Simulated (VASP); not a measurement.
All values below come from PBE GGA, VASP's PBE PAW potentials (set 64) (plane waves; VASP).

Input for VASP

POSCAR:
```
MnSi
4.5591370
  1.0000000000   0.0000000000   0.0000000000
  0.0000000000   1.0000000000   0.0000000000
  0.0000000000   0.0000000000   1.0000000000
Mn Si
4 4
direct
  0.3635400000   0.1364600000   0.8635400000
  0.1364600000   0.8635400000   0.3635400000
  0.8635400000   0.3635400000   0.1364600000
  0.6364600000   0.6364600000   0.6364600000
  0.6542200000   0.8457800000   0.1542200000
  0.8457800000   0.1542200000   0.6542200000
  0.1542200000   0.6542200000   0.8457800000
  0.3457800000   0.3457800000   0.3457800000
```

### INCAR
```
SYSTEM = MnSi
PREC = Accurate; ENCUT = 300; LREAL = .FALSE.
LASPH = .TRUE.
EDIFF = 1E-6; NELM = 100; ALGO = Normal
LMAXMIX = 4
ISMEAR = -1; SIGMA = 0.1
GGA = PE
ISPIN = 2
ISIF = 2
LWAVE = .FALSE.; LCHARG = .FALSE.; LORBIT = 11
```

File KPOINTS:
```
K-points
0
gamma
  5 5 5
```

POTCAR, in this order: Mn_pv Si (PBE.64 set). Program: vasp_std. The INCAR's line for the spin-polarised start is left out here.

The resulting files:

**OSZICAR**
```
       N       E                     dE             d eps       ncg     rms          rms(c)
DAV:   1     0.611577149259E+03    0.61158E+03   -0.26996E+04  2336   0.118E+03
DAV:   2    -0.219379449501E+02   -0.63352E+03   -0.60104E+03  2128   0.393E+02
DAV:   3    -0.648464920985E+02   -0.42909E+02   -0.41481E+02  2440   0.115E+02
DAV:   4    -0.658763717910E+02   -0.10299E+01   -0.10250E+01  2472   0.171E+01
DAV:   5    -0.658945682862E+02   -0.18196E-01   -0.18193E-01  2400   0.246E+00    0.401E+01
DAV:   6    -0.674418146868E+02   -0.15472E+01   -0.98589E+01  2432   0.732E+01    0.276E+01
DAV:   7    -0.616244967504E+02    0.58173E+01   -0.40230E+01  2280   0.486E+01    0.979E+00
DAV:   8    -0.614732738158E+02    0.15122E+00   -0.22964E+00  2440   0.827E+00    0.360E+00
DAV:   9    -0.614496689552E+02    0.23605E-01   -0.25980E-01  2464   0.334E+00    0.162E+00
DAV:  10    -0.614511079623E+02   -0.14390E-02   -0.20031E-02  2384   0.860E-01    0.858E-01
DAV:  11    -0.614519557554E+02   -0.84779E-03   -0.55519E-03  2384   0.379E-01    0.211E-01
DAV:  12    -0.614520472850E+02   -0.91530E-04   -0.69053E-04  2288   0.155E-01    0.836E-02
DAV:  13    -0.614521210040E+02   -0.73719E-04   -0.10364E-04  2392   0.760E-02    0.395E-02
DAV:  14    -0.614521195253E+02    0.14787E-05   -0.82886E-06  2128   0.199E-02    0.217E-02
DAV:  15    -0.614521185243E+02    0.10010E-05   -0.35738E-06  2088   0.113E-02    0.613E-03
DAV:  16    -0.614521182159E+02    0.30838E-06   -0.37848E-07  1216   0.412E-03
   1 F= -.61452118E+02 E0= -.61363639E+02  d E =-.176959E+00  mag=     3.9062
```

File OUTCAR:
```
------------------------ aborting loop because EDIFF is reached ----------------------------------------
  FORCE on cell =-STRESS in cart. coord.  units (eV):
  Direction    XX          YY          ZZ          XY          YZ          ZX
  --------------------------------------------------------------------------------------
  Total       -3.6140876     -3.6140876     -3.6140876     -0.0000000     -0.0000000      0.0000000
  in kB      -61.1028306    -61.1028306    -61.1028306     -0.0000000     -0.0000000      0.0000000
  external PRESSURE =     -61.1028306 kB  Pullay stress =       0.0000000 kB
  volume of cell :       94.76
      direct lattice vectors                 reciprocal lattice vectors
     4.559137000  0.000000000  0.000000000     0.219339757  0.000000000  0.000000000
     0.000000000  4.559137000  0.000000000     0.000000000  0.219339757  0.000000000
     0.000000000  0.000000000  4.559137000     0.000000000  0.000000000  0.219339757
 POSITION                                       TOTAL-FORCE (eV/Angst)
 -----------------------------------------------------------------------------------
      1.65743      0.62214      3.93700         0.036044     -0.036044      0.036044
      0.62214      3.93700      1.65743        -0.036044      0.036044      0.036044
      3.93700      1.65743      0.62214         0.036044      0.036044     -0.036044
      2.90171      2.90171      2.90171        -0.036044     -0.036044     -0.036044
      2.98268      3.85603      0.70311         0.060565     -0.060565      0.060565
      3.85603      0.70311      2.98268        -0.060565      0.060565      0.060565
      0.70311      2.98268      3.85603         0.060565      0.060565     -0.060565
      1.57646      1.57646      1.57646        -0.060565     -0.060565     -0.060565
 -----------------------------------------------------------------------------------
    total drift:                               -0.000001     -0.000004      0.000000
  FREE ENERGIE OF THE ION-ELECTRON SYSTEM (eV)
  ---------------------------------------------------
  free  energy   TOTEN  =       -61.4521182159 eV

  energy  without entropy=      -61.2751590124  energy(sigma->0) =      -61.36363861

 total charge

# of ion       s       p       d       tot
------------------------------------------
    1        0.325   6.370   5.259  11.954
    2        0.325   6.370   5.259  11.954
    3        0.325   6.370   5.259  11.954
    4        0.325   6.370   5.259  11.954
    5        0.744   0.893   0.000   1.636
    6        0.744   0.893   0.000   1.636
    7        0.744   0.893   0.000   1.636
    8        0.744   0.893   0.000   1.636
--------------------------------------------------
tot          4.274  29.051  21.035  54.361

 magnetization (x)

# of ion       s       p       d       tot
------------------------------------------
    1        0.001   0.006   1.038   1.044
    2        0.001   0.006   1.038   1.044
    3        0.001   0.006   1.038   1.044
    4        0.001   0.006   1.038   1.044
    5       -0.013  -0.037   0.000  -0.051
    6       -0.013  -0.037   0.000  -0.051
    7       -0.013  -0.037   0.000  -0.051
    8       -0.013  -0.037   0.000  -0.051
--------------------------------------------------
tot         -0.051  -0.128   4.153   3.974
```
(Selected blocks of OUTCAR.)

File OUTCAR:
```
 val. band max:       10.7530236989   @ k =   0.4000   0.4000   0.0000

 cond. band min:      10.8337869603   @ k =   0.4000   0.4000   0.4000


 Fermi energy:        10.7957871153

 spin component 1

 k-point     1 :       0.0000    0.0000    0.0000
  band No.  band energies     occupation
      1     -37.6120      1.00000
      2     -37.6120      1.00000
      3     -37.6120      1.00000
      4     -37.5458      1.00000
      5     -37.5458      1.00000
      6     -37.5426      1.00000
      7     -37.5426      1.00000
      8     -37.5426      1.00000
      9     -37.4675      1.00000
     10     -37.4675      1.00000
     11     -37.4675      1.00000
     12     -37.4147      1.00000
     13      -1.9271      1.00000
     14       3.0484      1.00000
     15       3.0484      1.00000
     16       3.0484      1.00000
     17       5.9633      1.00000
     18       5.9633      1.00000
     19       5.9633      1.00000
     20       7.3022      1.00000
     21       7.3022      1.00000
     22       7.3022      1.00000
     23       7.8387      1.00000
     24       8.1182      1.00000
     25       8.1182      1.00000
     26       8.3940      1.00000
     27       8.3940      1.00000
     28       8.3940      1.00000
     29       8.9085      1.00000
     30       8.9085      1.00000
     31       8.9085      1.00000
     32      10.3974      0.98173
     33      10.3974      0.98173
     34      10.3974      0.98173
     35      10.4591      0.96664
     36      10.4591      0.96664
     37      11.4854      0.00101
     38      11.4854      0.00101
     39      11.4854      0.00101
     40      13.6085      0.00000
     41      13.6085      0.00000
     42      13.6085      0.00000
     43      14.3665      0.00000
     44      14.3665      0.00000
     45      14.8194      0.00000
     46      14.8194      0.00000
     47      14.8194      0.00000
     48      16.3507      0.00000

...
```

MnSi is a metal in this run: the "val. band max" and "cond. band min" are only the levels on this k-mesh next to the Fermi energy, not the edges of a gap.

At this cut-off the stress carries a Pulay error, which pulls relaxed volumes low. The run has a spin-polarised start. Other spin orders were not tried in this run.

The structure comes from a computed database's MnSi entry; how it stands against other phases isn't given here. The cell was not relaxed at this level.
